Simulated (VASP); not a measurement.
The input files of a VASP run:

### INCAR
```
LASPH = .TRUE.
SIGMA = 0.05
ENCUT = 400   # plane-wave cut-off (eV)
PREC = Accurate
EDIFF = 1E-6   # SCF stop (eV)
NSW = 60   # most ionic steps
LMAXMIX = 4   # l cut-off of mixed one-centre charges
NELM = 100   # most electronic steps
GGA = PS
IBRION = 2
LCHARG = .FALSE.
ISIF = 3   # ions, shape and volume
LREAL = .FALSE.
ALGO = Normal   # blocked Davidson
LWAVE = .FALSE.
SYSTEM = Sn
EDIFFG = -0.02
ISMEAR = 0
```

### POSCAR
```
Sn
1.0
  4.6973335946   0.0000000000   0.0000000000
  0.0000000000   4.6973335946   0.0000000000
  0.0000000000   0.0000000000   6.3707960854
Sn
4
direct
  0.0000000000   0.0000000000   0.0000000000
  0.5000000000   0.0000000000   0.2500000000
  0.5000000000   0.5000000000   0.5000000000
  0.0000000000   0.5000000000   0.7500000000
```

### KPOINTS
```
Automatic mesh
0
Gamma
4 4 3
0 0 0
```

POTCAR, in this order: Sn_d (PBE.64 set). Program: vasp_std.

Task: Translate this PBEsol calculation to the unnamed code.

Result: One equivalent input (not run):
Unnamed-code input:
```yaml
crystal:
  lattice:
    - [4.6973336, 0.0000000, 0.0000000]
    - [0.0000000, 4.6973336, 0.0000000]
    - [0.0000000, 0.0000000, 6.3707961]
  atoms:
    - { symbol: Sn, position: [0.0000000, 0.0000000, 0.0000000] }
    - { symbol: Sn, position: [0.5000000, 0.0000000, 0.2500000] }
    - { symbol: Sn, position: [0.5000000, 0.5000000, 0.5000000] }
    - { symbol: Sn, position: [0.0000000, 0.5000000, 0.7500000] }
kpoints:
  mp_grid: { grid: [4, 4, 3] }
hamiltonian:
  xc: pbesol
  pseudopotentials: { kind: paw }
scf:
  occupations: { method: gaussian, width: 0.05 }
  max_iter: 100
relax:
  max_steps: 60
  f_tol: 0.02
  cell: {}
output: { forces: true, stress: true, eigenvalues: true }
```
The two are equivalent in intent, not identical: each code has its own PAW files, so the cut-off isn't converted (ENCUT is set for VASP's; basis.ecutwfc is left out, and the unnamed code then takes the one that its files recommend); the unnamed code stops its SCF on the density residual and VASP on the energy change (EDIFF).

The cell is a tetragonally distorted form of grey tin (diamond structure, stable below 13 °C): its c/a is 1.356, where the cubic crystal has √2 in this setting. This run relaxes it on a mesh that is coarse for a crystal with almost no gap, so the shape it gives shouldn't be taken as that of real grey tin. Symmetry was kept, so distortions that lower it aren't found. The start is the result of an earlier pass.
